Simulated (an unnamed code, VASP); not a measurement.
# PtSe2 in two plane-wave programs

One calculation is typed for both programs; each brings its own data sets. How far apart do they land? The cell is taken from a series of runs on this material, whose earlier steps may have relaxed, scaled, displaced or heated it; both programs get it as it stands.

Program: the unnamed code. Level of theory: plane waves, with VASP 6.6.1 beside it; PBE. Results are calculated unless marked as measured.

### Step 1. Set-up

The cell holds 3 atoms: 1 Pt and 2 Se. Cell: a = 3.817 Å, b = 3.817 Å, c = 30.460 Å, α = 90.0°, β = 90.0°, γ = 120.0°. Vacuum lies along c.

### Step 2. VASP: zone-centre phonons, PBE

Second derivatives magnify differences that forces hide, and they need a tight electronic threshold.

Lines of VASP's logs that name or quote its potential files are left out.

File INCAR:

```
SYSTEM = PtSe2
PREC = Accurate
ENCUT = 500
EDIFF = 1E-08
NELM = 120
ISMEAR = 1
SIGMA = 0.2
LREAL = .FALSE.
ALGO = Normal
GGA = PE
NBANDS = 17
LASPH = .TRUE.
LORBIT = 11
LWAVE = .FALSE.
LCHARG = .FALSE.
ISIF = 2
IBRION = 8
GGA_COMPAT = .FALSE.
NELMDL = -8
KPAR = 2
```

File POSCAR:

```
PtSe2
1.0
    3.8174348897      0.0000000000      0.0000000000
   -1.9087174449      3.3059955918      0.0000000000
    0.0000000000      0.0000000000     30.4600000000
Pt Se
1 2
Direct
    0.3333333333      0.6666666667      0.3282994091
    0.6666666666      0.3333333334      0.3729859570
    0.6666666666      0.3333333334      0.2836128612
```

File KPOINTS:

```
Automatic mesh
0
Gamma
15 15 1
0 0 0
```

The projector-augmented-wave data sets are Pt and Se (PBE family, release 64).

The run is started by

```sh
mpirun -np 2 vasp_std
```

Numbers of over 12 decimals in the logs are rounded to 6 here.

The program printed:

```text
[banner, memory and clock lines left out]
running    2 mpi-ranks, on    1 nodes
 distrk:  each k-point on    1 cores,    2 groups
 distr:  one band on    1 cores,    1 groups

 POSCAR found type information on POSCAR PtSe
 POSCAR found :  2 types and       3 ions
 LDA part: xc-table for (Slater+PW92), standard interpolation
 POSCAR, INCAR and KPOINTS ok, starting setup
 FFT: planning ... GRIDC
 FFT: planning ... GRID_SOFT
 FFT: planning ... GRID
 WAVECAR not read
 entering main loop
       N       E                     dE             d eps       ncg     rms          rms(c)
DAV:   1     0.170248025166E+03    0.17025E+03   -0.65885E+03   918   0.871E+02
DAV:   2     0.786248866740E+01   -0.16239E+03   -0.15441E+03  1537   0.149E+02
DAV:   3    -0.129134776350E+02   -0.20776E+02   -0.20504E+02  1173   0.687E+01
DAV:   4    -0.133025367612E+02   -0.38906E+00   -0.38552E+00  1146   0.111E+01
DAV:   5    -0.133099675030E+02   -0.74307E-02   -0.74120E-02  1337   0.144E+00
DAV:   6    -0.133101260787E+02   -0.15858E-03   -0.15857E-03  1295   0.187E-01
DAV:   7    -0.133101328922E+02   -0.68135E-05   -0.68132E-05  1420   0.308E-02
DAV:   8    -0.133101331055E+02   -0.21334E-06   -0.21323E-06  1328   0.401E-03    0.114E+01
DAV:   9    -0.130728500681E+02    0.23728E+00   -0.41731E+00  1219   0.141E+01    0.789E+00
DAV:  10    -0.129676657420E+02    0.10518E+00   -0.18479E+00  1151   0.118E+01    0.337E+00
DAV:  11    -0.128535434535E+02    0.11412E+00   -0.39997E-01  1107   0.489E+00    0.327E-01
DAV:  12    -0.128535572115E+02   -0.13758E-04   -0.20587E-02  1235   0.914E-01    0.206E-01
DAV:  13    -0.128533273067E+02    0.22990E-03   -0.10154E-03  1225   0.214E-01    0.773E-02
DAV:  14    -0.128532468374E+02    0.80469E-04   -0.10352E-04  1215   0.529E-02    0.270E-02
[...]
DAV:  23    -0.128533981556E+02   -0.17779E-05   -0.34292E-08   967   0.390E-04    0.178E-04
DAV:  24    -0.128533987504E+02   -0.59483E-06   -0.11602E-08   959   0.319E-04    0.724E-05
DAV:  25    -0.128533992712E+02   -0.52086E-06   -0.55389E-09   939   0.250E-04    0.951E-05
DAV:  26    -0.128533993782E+02   -0.10699E-06   -0.77664E-11   998   0.119E-04    0.324E-05
DAV:  27    -0.128533994772E+02   -0.98983E-07    0.13520E-10   830   0.894E-05    0.156E-05
DAV:  28    -0.128533994926E+02   -0.15340E-07    0.93055E-10   959   0.243E-05    0.722E-06
DAV:  29    -0.128533995062E+02   -0.13635E-07    0.87758E-10   750   0.224E-05    0.385E-06
DAV:  30    -0.128533995071E+02   -0.86538E-09    0.98547E-10   978   0.769E-06
   1 F= -.12853400E+02 E0= -.12852073E+02  d E =-.397817E-02
 Linear response reoptimize wavefunctions to high precision
DAV:   1    -0.128533995080E+02   -0.95679E-09    0.10068E-09   814   0.435E-06
DAV:   2    -0.128533995081E+02   -0.59117E-10    0.99426E-10   980   0.110E-06
 Linear response DOF=           4
 Linear response progress:
  Degree of freedom:   1/  4
       N       E                     dE             d eps       ncg     rms          rms(c)
RMM:   1    -0.259553857931E+00   -0.25955E+00   -0.27722E-01  7078   0.325E+00
RMM:   2    -0.254769394067E+00    0.47845E-02   -0.70897E-03  5983   0.483E-01    0.181E-01
RMM:   3    -0.254883927353E+00   -0.11453E-03   -0.29605E-04  5828   0.102E-01    0.111E-01
RMM:   4    -0.255532402302E+00   -0.64847E-03   -0.43503E-04  6212   0.116E-01    0.205E-02
RMM:   5    -0.255483815269E+00    0.48587E-04   -0.20919E-05  6207   0.291E-02    0.840E-03
RMM:   6    -0.255469001771E+00    0.14813E-04   -0.44219E-06  6490   0.118E-02    0.159E-03
RMM:   7    -0.255458464513E+00    0.10537E-04   -0.18246E-06  6572   0.505E-03    0.894E-04
RMM:   8    -0.255452044202E+00    0.64203E-05   -0.28905E-06  6536   0.134E-03    0.223E-04
RMM:   9    -0.255451093262E+00    0.95094E-06   -0.14618E-06  6986   0.363E-04    0.111E-04
RMM:  10    -0.255450294296E+00    0.79897E-06   -0.18584E-07  6628   0.216E-04    0.262E-05
RMM:  11    -0.255450491322E+00   -0.19703E-06   -0.16814E-07  7325   0.822E-05    0.202E-05
RMM:  12    -0.255450746611E+00   -0.25529E-06    0.76409E-08  6874   0.439E-05    0.346E-06
RMM:  13    -0.255450835025E+00   -0.88414E-07    0.59942E-09  7076   0.220E-05    0.289E-06
RMM:  14    -0.255450801651E+00    0.33374E-07    0.12221E-08  6771   0.149E-05    0.476E-07
RMM:  15    -0.255450805090E+00   -0.34389E-08    0.79268E-09  5985   0.127E-05    0.127E-07
 first order change of Fermi-energy   0.37722E-03
 force on displaced ion       1 direction 1 :  -1.945  -0.014   0.000
 Linear response progress:
  Degree of freedom:   2/  4
       N       E                     dE             d eps       ncg     rms          rms(c)
RMM:   1    -0.286752777413E+00   -0.28675E+00   -0.25630E-01  1718   0.314E+00
RMM:   2    -0.282004089633E+00    0.47487E-02   -0.67511E-03  1457   0.512E-01    0.230E-01
RMM:   3    -0.282100085434E+00   -0.95996E-04   -0.13261E-03  1623   0.155E-01    0.139E-01
RMM:   4    -0.281888788482E+00    0.21130E-03   -0.58848E-04  1587   0.950E-02    0.990E-02
RMM:   5    -0.282238847185E+00   -0.35006E-03   -0.16422E-04  1583   0.701E-02    0.779E-03
RMM:   6    -0.282243782114E+00   -0.49349E-05   -0.46142E-06  1586   0.128E-02    0.401E-03
RMM:   7    -0.282239052926E+00    0.47292E-05   -0.13593E-06  1569   0.589E-03    0.106E-03
RMM:   8    -0.282234917997E+00    0.41349E-05   -0.26004E-07  1596   0.179E-03    0.539E-04
RMM:   9    -0.282233397395E+00    0.15206E-05   -0.20845E-07  1634   0.838E-04    0.205E-04
RMM:  10    -0.282233938435E+00   -0.54104E-06   -0.42112E-08  1653   0.311E-04    0.152E-04
RMM:  11    -0.282235284632E+00   -0.13462E-05   -0.97207E-08  1627   0.332E-04    0.700E-05
RMM:  12    -0.282235270658E+00    0.13975E-07   -0.43376E-07  1692   0.252E-04    0.473E-05
RMM:  13    -0.282234641639E+00    0.62902E-06   -0.28629E-07  1666   0.180E-04    0.207E-05
RMM:  14    -0.282234651081E+00   -0.94415E-08   -0.75437E-07  1722   0.751E-05    0.141E-05
RMM:  15    -0.282234790222E+00   -0.13914E-06   -0.17445E-07  1687   0.563E-05    0.588E-06
RMM:  16    -0.282234778992E+00    0.11230E-07   -0.24943E-07  1697   0.356E-05    0.435E-06
RMM:  17    -0.282234764334E+00    0.14658E-07   -0.69881E-08  1695   0.315E-05    0.187E-06
RMM:  18    -0.282234768646E+00   -0.43121E-08   -0.20425E-08  1669   0.275E-05    0.137E-06
 first order change of Fermi-energy   0.16151E-03
 force on displaced ion       1 direction 3 :   0.000  -0.000  -3.866
 Linear response progress:
  Degree of freedom:   3/  4
       N       E                     dE             d eps       ncg     rms          rms(c)
RMM:   1    -0.765811843478E-01   -0.76581E-01    0.54052E-02  9349   0.149E+00
RMM:   2    -0.753040354183E-01    0.12771E-02   -0.27917E-03  6019   0.260E-01    0.989E-02
RMM:   3    -0.752190014470E-01    0.85034E-04   -0.14212E-04  6260   0.590E-02    0.564E-02
RMM:   4    -0.752049578898E-01    0.14044E-04   -0.41151E-05  6695   0.372E-02    0.913E-03
RMM:   5    -0.752196307431E-01   -0.14673E-04   -0.39401E-06  6933   0.907E-03    0.483E-03
RMM:   6    -0.752228322562E-01   -0.32015E-05   -0.67261E-08  6852   0.417E-03    0.129E-03
RMM:   7    -0.752238268741E-01   -0.99462E-06    0.20107E-07  6925   0.167E-03    0.416E-04
RMM:   8    -0.752231571259E-01    0.66975E-06    0.78804E-07  7013   0.554E-04    0.114E-04
RMM:   9    -0.752231582015E-01   -0.10756E-08    0.18474E-07  7039   0.172E-04    0.449E-05
RMM:  10    -0.752232118827E-01   -0.53681E-07    0.79847E-08  7053   0.698E-05    0.243E-05
RMM:  11    -0.752232581763E-01   -0.46294E-07    0.28758E-08  6841   0.527E-05    0.541E-06
RMM:  12    -0.752232638371E-01   -0.56608E-08    0.27862E-08  7059   0.262E-05    0.258E-06
 first order change of Fermi-energy  -0.14867E-03
 force on displaced ion       2 direction 1 :  -1.895  -0.008   0.025
 Linear response progress:
  Degree of freedom:   4/  4
       N       E                     dE             d eps       ncg     rms          rms(c)
RMM:   1    -0.111813283316E+00   -0.11181E+00    0.47535E-02  2014   0.142E+00
RMM:   2    -0.111092532260E+00    0.72075E-03   -0.20257E-03  1504   0.242E-01    0.222E-01
RMM:   3    -0.110919157523E+00    0.17337E-03   -0.69299E-04  1637   0.134E-01    0.108E-01
RMM:   4    -0.110832384232E+00    0.86773E-04   -0.57649E-04  1651   0.108E-01    0.942E-02
RMM:   5    -0.110709276473E+00    0.12311E-03   -0.11121E-04  1600   0.493E-02    0.142E-02
RMM:   6    -0.110711952616E+00   -0.26761E-05   -0.67674E-06  1623   0.130E-02    0.588E-03
RMM:   7    -0.110711293693E+00    0.65892E-06   -0.16216E-06  1631   0.732E-03    0.152E-03
RMM:   8    -0.110707730465E+00    0.35632E-05   -0.61064E-08  1622   0.122E-03    0.676E-04
RMM:   9    -0.110704895029E+00    0.28354E-05   -0.58335E-08  1642   0.768E-04    0.123E-04
RMM:  10    -0.110704597665E+00    0.29736E-06   -0.14700E-08  1622   0.218E-04    0.719E-05
RMM:  11    -0.110703719379E+00    0.87829E-06   -0.33711E-09  1644   0.281E-04    0.463E-05
RMM:  12    -0.110703142309E+00    0.57707E-06    0.23864E-07  1715   0.144E-04    0.306E-05
RMM:  13    -0.110702829499E+00    0.31281E-06    0.10466E-07  1689   0.119E-04    0.151E-05
RMM:  14    -0.110702762787E+00    0.66712E-07    0.94166E-08  1735   0.835E-05    0.750E-06
RMM:  15    -0.110702753801E+00    0.89857E-08    0.33698E-08  1733   0.356E-05    0.435E-06
 first order change of Fermi-energy  -0.15586E+01
 force on displaced ion       2 direction 3 :   0.000  -0.000  -5.952
 Linear response finished
```

Parts of OUTCAR (step 2):

```text
ion  position               nearest neighbor table
   1  0.333  0.667  0.328-   2 2.59   3 2.59   2 2.59   3 2.59   2 2.59   3 2.59
   2  0.667  0.333  0.373-   1 2.59   1 2.59   1 2.59   3 2.72
   3  0.667  0.333  0.284-   1 2.59   1 2.59   1 2.59   2 2.72

  LATTYP: Found a hexagonal cell.
 ALAT       =     3.8174348897
 C/A-ratio  =     7.9791799677

 Subroutine GETGRP returns: Found 12 space group operations
 (whereof  6 operations were pure point group operations)

The static configuration has the point symmetry C_3v.
 The point group associated with its full space group is D_3h.

 Found     27 irreducible k-points:

   k-points           NKPTS =     27   k-points in BZ     NKDIM =     27   number of bands    NBANDS=     17

   dimension x,y,z NGX =    28 NGY =   28 NGZ =  224
   dimension x,y,z NGXF=    56 NGYF=   56 NGZF=  448

   ENCUT  =  500.0 eV  36.75 Ry    6.06 a.u.   6.96  6.96 55.54*2*pi/ulx,y,z

   NELECT =      22.0000    total number of electrons

 k-points in reciprocal lattice and weights: Automatic mesh
   0.00000000  0.00000000  0.00000000       0.004
   0.06666667  0.00000000  0.00000000       0.027
   0.13333333 -0.00000000  0.00000000       0.027
   0.20000000 -0.00000000  0.00000000       0.027
   0.26666667 -0.00000000  0.00000000       0.027
   0.33333333 -0.00000000  0.00000000       0.027
   0.40000000 -0.00000000  0.00000000       0.027
   0.46666667 -0.00000000  0.00000000       0.027
   0.06666667  0.06666667  0.00000000       0.027
[...]
0.33333333  0.26666667  0.00000000       0.053
   0.33333333  0.33333333  0.00000000       0.009

 average (electrostatic) potential at core
       1 -77.1589       2 -62.2451       3 -62.2451

  Total       -1.5201433     -1.5201433     -0.0123370      0.0000000     -0.0000000      0.0000000
  in kB       -6.3356517     -6.3356517     -0.0514181      0.0000000     -0.0000000      0.0000000
  external PRESSURE =      -4.2409071 kB  Pullay stress =       0.0000000 kB

  energy-cutoff  :      500.00
  volume of cell :      384.42
      direct lattice vectors                 reciprocal lattice vectors
     3.817434890  0.000000000  0.000000000     0.261956007  0.151240371  0.000000000
    -1.908717445  3.305995592  0.000000000     0.000000000  0.302480742  0.000000000
     0.000000000  0.000000000 30.460000000     0.000000000  0.000000000  0.032829941

 POSITION                                       TOTAL-FORCE (eV/Angst)
 -----------------------------------------------------------------------------------
     -0.00000      2.20400     10.00000         0.000000     -0.000000     -0.000000
      1.90872      1.10200     11.36115        -0.000000     -0.000000      0.000174
      1.90872      1.10200      8.63885        -0.000000      0.000000     -0.000174
 -----------------------------------------------------------------------------------
    total drift:                                0.000000     -0.000000     -0.000011

 Eigenvectors and eigenvalues of the dynamical matrix
 ----------------------------------------------------

   1 f  =    5.552506 THz    34.887426 2PiTHz  185.211675 cm-1    22.963311 meV
             X         Y         Z           dx          dy          dz
     -0.000000  2.203997 10.000000    -0.000000   -0.000000    0.000000
      1.908717  1.101999 11.361152    -0.000000   -0.000000   -0.707107
      1.908717  1.101999  8.638848     0.000000    0.000000    0.707107

   2 f  =    3.294780 THz    20.701713 2PiTHz  109.902031 cm-1    13.626109 meV
             X         Y         Z           dx          dy          dz
     -0.000000  2.203997 10.000000    -0.000000   -0.000000    0.667927
      1.908717  1.101999 11.361152    -0.000000   -0.000000   -0.526248
      1.908717  1.101999  8.638848     0.000000    0.000000   -0.526248

   3 f  =    2.949674 THz    18.533350 2PiTHz   98.390540 cm-1    12.198867 meV
             X         Y         Z           dx          dy          dz
     -0.000000  2.203997 10.000000     0.000000    0.000000   -0.000000
      1.908717  1.101999 11.361152     0.363386   -0.606589    0.000000
      1.908717  1.101999  8.638848    -0.363386    0.606589   -0.000000

   4 f  =    2.949674 THz    18.533350 2PiTHz   98.390540 cm-1    12.198867 meV
             X         Y         Z           dx          dy          dz
     -0.000000  2.203997 10.000000     0.000000   -0.000000    0.000000
      1.908717  1.101999 11.361152     0.606589    0.363386   -0.000000
      1.908717  1.101999  8.638848    -0.606589   -0.363386   -0.000000

   5 f  =    2.337729 THz    14.688384 2PiTHz   77.978242 cm-1     9.668066 meV
             X         Y         Z           dx          dy          dz
     -0.000000  2.203997 10.000000     0.343199   -0.572891   -0.000000
      1.908717  1.101999 11.361152    -0.270476    0.451495   -0.000000
      1.908717  1.101999  8.638848    -0.270476    0.451495   -0.000000

   6 f  =    2.337729 THz    14.688384 2PiTHz   77.978242 cm-1     9.668066 meV
             X         Y         Z           dx          dy          dz
     -0.000000  2.203997 10.000000    -0.572891   -0.343199   -0.000000
      1.908717  1.101999 11.361152     0.451495    0.270476    0.000000
      1.908717  1.101999  8.638848     0.451495    0.270476    0.000000

   7 f/i=    0.003235 THz     0.020326 2PiTHz    0.107906 cm-1     0.013379 meV
             X         Y         Z           dx          dy          dz
     -0.000000  2.203997 10.000000    -0.729866    0.145968   -0.000000
      1.908717  1.101999 11.361152    -0.463054    0.092607   -0.000000
      1.908717  1.101999  8.638848    -0.463054    0.092607   -0.000000

   8 f/i=    0.003235 THz     0.020326 2PiTHz    0.107906 cm-1     0.013379 meV
             X         Y         Z           dx          dy          dz
     -0.000000  2.203997 10.000000    -0.145968   -0.729866    0.000000
      1.908717  1.101999 11.361152    -0.092607   -0.463054    0.000000
      1.908717  1.101999  8.638848    -0.092607   -0.463054    0.000000

   9 f/i=    0.004107 THz     0.025803 2PiTHz    0.136981 cm-1     0.016984 meV
             X         Y         Z           dx          dy          dz
     -0.000000  2.203997 10.000000    -0.000000    0.000000    0.744227
      1.908717  1.101999 11.361152    -0.000000    0.000000    0.472296
      1.908717  1.101999  8.638848    -0.000000    0.000000    0.472296

 ELASTIC MODULI CONTR FROM IONIC RELAXATION (kBar)
 Direction    XX          YY          ZZ          XY          YZ          ZX
 --------------------------------------------------------------------------------
 XX        -164.6736    -78.4888   -136.7059      0.0000      0.0000      0.0000
 YY         -78.4888   -164.6736   -136.7059      0.0000     -0.0000      0.0000
 ZZ        -136.7059   -136.7059   -153.7122      0.0000      0.0000      0.0000
 XY           0.0000      0.0000      0.0000    -43.0924      0.0000     -0.0000
 YZ           0.0000     -0.0000      0.0000      0.0000    -43.2763      0.0000
 ZX           0.0000      0.0000      0.0000     -0.0000      0.0000    -38.5378
 --------------------------------------------------------------------------------
```

(Part 1 of 2 ends here.)

[Lines on the potential files, build, host, timing and source positions are cut from VASP's logs without a mark.]

[Logs are printed without paths, hosts, clocks, repeated set-up lines and the standing remarks that a program may print on its own settings, such as how far it seeks lower states.]

[Hosts, paths, dates, database ids (printed as entryN), source tags and the programs' standing remarks are cut or masked in the printed files.]

[VASP runs that did not converge can be left out without a line of their own.]
